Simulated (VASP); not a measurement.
OSZICAR of a VASP run on K2S (antifluorite):

### OSZICAR
```
       N       E                     dE             d eps       ncg     rms          rms(c)
DAV:   1     0.162110033259E+03    0.16211E+03   -0.11016E+04   320   0.127E+03
DAV:   2     0.627249446797E+01   -0.15584E+03   -0.15365E+03   376   0.331E+02
DAV:   3    -0.562089403863E+01   -0.11893E+02   -0.11871E+02   584   0.732E+01
DAV:   4    -0.589553159219E+01   -0.27464E+00   -0.27456E+00   464   0.106E+01
DAV:   5    -0.590805195775E+01   -0.12520E-01   -0.12520E-01   528   0.136E+00    0.571E+00
DAV:   6    -0.420657348150E+01    0.17015E+01   -0.58198E+00   472   0.923E+00    0.508E+00
DAV:   7    -0.410571043325E+01    0.10086E+00   -0.11183E+00   440   0.388E+00    0.390E+00
DAV:   8    -0.408928397613E+01    0.16426E-01   -0.22824E-01   368   0.219E+00    0.582E-01
DAV:   9    -0.407270619243E+01    0.16578E-01   -0.92079E-02   360   0.945E-01    0.499E-01
DAV:  10    -0.407387906967E+01   -0.11729E-02   -0.80839E-03   360   0.464E-01    0.181E-01
DAV:  11    -0.407291487458E+01    0.96420E-03   -0.38044E-03   360   0.239E-01    0.553E-02
DAV:  12    -0.407289987331E+01    0.15001E-04   -0.74043E-04   456   0.940E-02    0.413E-02
DAV:  13    -0.407289420774E+01    0.56656E-05   -0.58605E-05   416   0.335E-02    0.237E-02
DAV:  14    -0.407289357510E+01    0.63265E-06   -0.75523E-06   440   0.156E-02    0.996E-03
DAV:  15    -0.407289233744E+01    0.12377E-05   -0.60147E-06   288   0.934E-03    0.326E-03
DAV:  16    -0.407289228685E+01    0.50590E-07   -0.43756E-07   304   0.325E-03
   1 F= -.40728923E+01 E0= -.40728923E+01  d E =-.154010E-12
```

**Question.** Which electronic solver shows in the log?

**Answer.** It is blocked Davidson (ALGO = Normal, or the opening steps of other solvers). The INCAR had ALGO = Normal.

**Question.** Can the final energy be trusted as converged?

**Answer.** The calculation finished and met its thresholds. It stopped with EDIFF = 1E-7, NELM = 100 (vdW-DF2, plane waves, VASP's PBE PAW potentials (set 64)).

The compound is K2S in the antifluorite structure. This cell is one point of a volume scan, at 1.06 of the reference volume.
